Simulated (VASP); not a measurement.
Computed with PBEsol GGA, VASP's PBE PAW potentials (set 64) (plane waves; VASP).

VASP ran on this input.

**KPOINTS**
```
k-points along high-symmetry lines
15
Line-mode
Reciprocal
  0.000000   0.000000   0.000000 ! GAMMA
  0.500000  -0.500000   0.500000 ! H

  0.500000  -0.500000   0.500000 ! H
  0.000000   0.000000   0.500000 ! N

  0.000000   0.000000   0.500000 ! N
  0.000000   0.000000   0.000000 ! GAMMA

  0.000000   0.000000   0.000000 ! GAMMA
  0.250000   0.250000   0.250000 ! P

  0.250000   0.250000   0.250000 ! P
  0.500000  -0.500000   0.500000 ! H

  0.250000   0.250000   0.250000 ! P
  0.000000   0.000000   0.500000 ! N
```

### INCAR
```
SYSTEM = W
PREC = Accurate
ENCUT = 400
EDIFF = 1E-7
NELM = 100
ALGO = Normal
LREAL = .FALSE.
LASPH = .TRUE.
ISMEAR = 0
SIGMA = 0.05
GGA = PS
LMAXMIX = 6
LWAVE = .FALSE.
LCHARG = .FALSE.
LORBIT = 11
ICHARG = 11
```

### POSCAR
```
W
1
   -1.5785728218     1.5785728218     1.5785728218
    1.5785728218    -1.5785728218     1.5785728218
    1.5785728218     1.5785728218    -1.5785728218
W
1
Direct
  0.0000000000   0.0000000000   0.0000000000
```

POTCAR, in this order: W_sv (PBE.64 set). Program: vasp_std. Read from the step before: CHGCAR.

What VASP printed:

**OSZICAR**
```
       N       E                     dE             d eps       ncg     rms          rms(c)
DAV:   1     0.627940109107E+02    0.62794E+02   -0.69461E+03  2015   0.123E+03
DAV:   2    -0.129774978370E+02   -0.75772E+02   -0.72957E+02  2127   0.294E+02
DAV:   3    -0.142338239455E+02   -0.12563E+01   -0.12431E+01  2240   0.380E+01
DAV:   4    -0.142401886301E+02   -0.63647E-02   -0.63641E-02  2132   0.292E+00
DAV:   5    -0.142402435836E+02   -0.54953E-04   -0.54954E-04  2248   0.268E-01
DAV:   6    -0.142402445274E+02   -0.94384E-06   -0.94374E-06  2198   0.329E-02
DAV:   7    -0.142402445474E+02   -0.19968E-07   -0.20163E-07  2112   0.439E-03
   1 F= -.14240245E+02 E0= -.14239940E+02  d E =-.608172E-03
```

**OUTCAR**
```
 val. band max:       11.6023905639   @ k =   0.0000   0.0000   0.1786

 cond. band min:      11.6482334353   @ k =   0.0536   0.0536   0.4464



 k-point     1 :       0.0000    0.0000    0.0000
  band No.  band energies     occupation
      1     -62.7635      2.00000
      2     -26.3085      2.00000
      3     -26.3085      2.00000
      4     -26.3085      2.00000
      5       1.6882      2.00000
      6      10.1311      2.00000
      7      10.1311      2.00000
      8      10.1311      2.00000
      9      13.6321      0.00000
     10      13.6321      0.00000
     11      25.9421      0.00000

 k-point     2 :       0.0357   -0.0357    0.0357
  band No.  band energies     occupation
      1     -62.7601      2.00000
      2     -26.3334      2.00000
      3     -26.3197      2.00000
      4     -26.3197      2.00000
      5       1.8140      2.00000
      6      10.1175      2.00000
      7      10.1175      2.00000
      8      10.1885      2.00000
      9      13.4347      0.00000
     10      13.6990      0.00000
     11      26.1556      0.00000

 k-point     3 :       0.0714   -0.0714    0.0714
  band No.  band energies     occupation
      1     -62.7500      2.00000
      2     -26.4046      2.00000
      3     -26.3529      2.00000
      4     -26.3529      2.00000
      5       2.1830      2.00000
      6      10.0878      2.00000
      7      10.0878      2.00000
      8      10.3599      2.00000
      9      12.8921      0.00000
     10      13.8909      0.00000
     11      26.7518      0.00000

 k-point     4 :       0.1071   -0.1071    0.1071
  band No.  band energies     occupation
      1     -62.7338      2.00000
      2     -26.5123      2.00000
      3     -26.4066      2.00000
      4     -26.4066      2.00000
      5       2.7702      2.00000
      6      10.0717      2.00000
      7      10.0717      2.00000
      8      10.6425      2.00000
      9      12.1159      0.00000
     10      14.1796      0.00000
...
```

The density is held fixed in this step, so its total energy and stress have no physical meaning. Unless said otherwise, spin-orbit coupling is left out, though it shifts the bands of the heavy elements here.

The crystal is W in the bcc structure. It was relaxed first. It is a metal: the "val. band max" and "cond. band min" above are only the sampled levels nearest the Fermi level on either side, and the space between them is no band gap.
